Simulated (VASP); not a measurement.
Data:

```yaml
crystal:
  lattice:
    - [0.00000, 2.88000, 2.88000]
    - [3.00000, 0.00000, 2.88000]
    - [3.00000, 2.88000, 0.00000]
  atoms:
    - { symbol: Li, position: [0.25000, 0.25000, 0.25000] }
    - { symbol: Li, position: [0.75000, 0.75000, 0.75000] }
    - { symbol: Se, position: [0.00000, 0.00000, 0.00000] }
```

These are PBE GGA, VASP's PBE PAW potentials (set 64) (plane waves; VASP 6.6.1) values and carry that method's errors. Settings: 600 eV cut-off, 6×6×6 Γ-centred mesh, Gaussian smearing of 0.050 eV, potentials Li_sv Se.

Task: What does the run give for the energy per atom (σ→0), pressure?

Result: 
```
Property                       Result
---------------------  --------------
energy per atom (σ→0)  -3.693 eV/atom
pressure                     3.30 GPa
```

The compound is Li2Se in the antifluorite structure. This cell was strained or had an atom moved on purpose.
